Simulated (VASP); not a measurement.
These are PBE GGA, VASP's PBE PAW potentials (set 64) (plane waves; VASP) values and carry that method's errors.

A VASP calculation is set up with these files.

File POSCAR:
```
AlN
4.380
  0.0000000000   0.5000000000   0.5000000000
  0.5000000000   0.0000000000   0.5000000000
  0.5000000000   0.5000000000   0.0000000000
Al N
1 1
Direct
  0.0000000000   0.0000000000   0.0000000000
  0.2500000000   0.2500000000   0.2500000000
```

**KPOINTS**
```
kpoints
0
G
 9 9 9
```

### INCAR
```
! general
SYSTEM  =  AlN
PREC    =  Accurate
ENCUT   =  520
LREAL   =  .FALSE.
LASPH   =  .TRUE.

! electronic loop
EDIFF   =  1E-6
NELM    =  100
ALGO    =  All

! smearing
ISMEAR  =  0
SIGMA   =  0.05

! functional
GGA     =  PE

! ions
ISIF    =  2

! output
LWAVE   =  .FALSE.
LCHARG  =  .FALSE.
```

POTCAR, in this order: Al N (PBE.64 set). Program: vasp_std.

Output of the run:

**OSZICAR**
```
       N       E                     dE             d eps       ncg     rms           ort
DAV:   1     0.108641428034E+02    0.10864E+02   -0.43450E+03   280   0.919E+02
DAV:   2    -0.166915052261E+02   -0.27556E+02   -0.26938E+02   280   0.144E+02
DAV:   3    -0.172078362918E+02   -0.51633E+00   -0.51633E+00   280   0.260E+01
DAV:   4    -0.172094237479E+02   -0.15875E-02   -0.15875E-02   280   0.139E+00
DAV:   5    -0.172094259874E+02   -0.22395E-05   -0.22395E-05   280   0.414E-02
SDA:   6    -0.109085266056E+02    0.63009E+01   -0.22395E-05   280   0.154E+02   0.000E+00
CGA:   7    -0.145826688075E+02   -0.36741E+01   -0.36706E+01   280   0.424E+00   0.110E+00
CGA:   8    -0.148211368843E+02   -0.23847E+00   -0.24016E+00   280   0.489E-01  -0.704E-02
CGA:   9    -0.148424277145E+02   -0.21291E-01   -0.21282E-01   280   0.491E-02   0.382E-04
CGA:  10    -0.148443006515E+02   -0.18729E-02   -0.18742E-02   280   0.536E-03  -0.959E-05
CGA:  11    -0.148444994100E+02   -0.19876E-03   -0.19874E-03   280   0.587E-04   0.973E-07
CGA:  12    -0.148445282093E+02   -0.28799E-04   -0.28684E-04   280   0.578E-05   0.564E-06
CGA:  13    -0.148445309180E+02   -0.27087E-05   -0.26442E-05   280   0.497E-06   0.429E-06
CGA:  14    -0.148445311899E+02   -0.27184E-06   -0.28016E-06   280   0.525E-07  -0.402E-07
   1 F= -.14844531E+02 E0= -.14844531E+02  d E =-.703036E-19
```

File OUTCAR:
```
------------------------ aborting loop because EDIFF is reached ----------------------------------------
  FORCE on cell =-STRESS in cart. coord.  units (eV):
  Direction    XX          YY          ZZ          XY          YZ          ZX
  --------------------------------------------------------------------------------------
  Total        0.3773310      0.3773310      0.3773310      0.0000000     -0.0000000     -0.0000000
  in kB       28.7786720     28.7786720     28.7786720      0.0000000     -0.0000000     -0.0000000
  external PRESSURE =      28.7786720 kB  Pullay stress =       0.0000000 kB
  volume of cell :       21.01
      direct lattice vectors                 reciprocal lattice vectors
     0.000000000  2.190000000  2.190000000    -0.228310502  0.228310502  0.228310502
     2.190000000  0.000000000  2.190000000     0.228310502 -0.228310502  0.228310502
     2.190000000  2.190000000  0.000000000     0.228310502  0.228310502 -0.228310502
  FREE ENERGIE OF THE ION-ELECTRON SYSTEM (eV)
  ---------------------------------------------------
  free  energy   TOTEN  =       -14.8445311899 eV

  energy  without entropy=      -14.8445311899  energy(sigma->0) =      -14.84453119
```
(Selected blocks of OUTCAR.)

File OUTCAR:
```
 val. band max:        5.8923382587   @ k =   0.0000   0.0000   0.0000

 cond. band min:       9.3884090917   @ k =   0.4444   0.4444   0.0000


 Fermi energy:         6.1882702707

 k-point     1 :       0.0000    0.0000    0.0000
  band No.  band energies     occupation
      1      -9.0406      2.00000
      2       5.8923      2.00000
      3       5.8923      2.00000
      4       5.8923      2.00000
      5      10.0156      0.00000
      6      18.3715      0.00000
      7      18.3715      0.00000
      8      18.3715      0.00000

 k-point     2 :       0.1111    0.0000    0.0000
  band No.  band energies     occupation
      1      -8.8623      2.00000
      2       4.9225      2.00000
      3       5.8294      2.00000
      4       5.8294      2.00000
      5      10.8016      0.00000
      6      17.9040      0.00000
      7      18.5237      0.00000
      8      18.5237      0.00000

 k-point     3 :       0.2222    0.0000    0.0000
  band No.  band energies     occupation
      1      -8.3622      2.00000
      2       3.1088      2.00000
      3       5.6791      2.00000
      4       5.6791      2.00000
      5      12.0264      0.00000
      6      17.0049      0.00000
      7      18.3288      0.00000
      8      18.3288      0.00000

 k-point     4 :       0.3333    0.0000    0.0000
  band No.  band energies     occupation
      1      -7.6722      2.00000
      2       1.3664      2.00000
      3       5.5220      2.00000
      4       5.5220      2.00000
      5      12.8303      0.00000
      6      16.2261      0.00000
      7      17.5666      0.00000
      8      17.5666      0.00000

 k-point     5 :       0.4444    0.0000    0.0000
  band No.  band energies     occupation
      1      -7.1058      2.00000
      2       0.2344      2.00000
      3       5.4263      2.00000
      4       5.4263      2.00000
      5      13.1601      0.00000
      6      15.7642      0.00000
      7      17.0551      0.00000
...
```

The all-band solver may converge the empty bands less tightly than the filled ones. The 9 × 9 × 9 mesh misses the X point, where the conduction band has its minimum, so the gap between the printed band edges is somewhat too wide.

The compound is AlN in the zinc blende structure, a metastable form; wurtzite is the usual one. The cell was not relaxed at this level. The run is one of a series of settings (ALGO = All against the base run), some of them coarse on purpose.
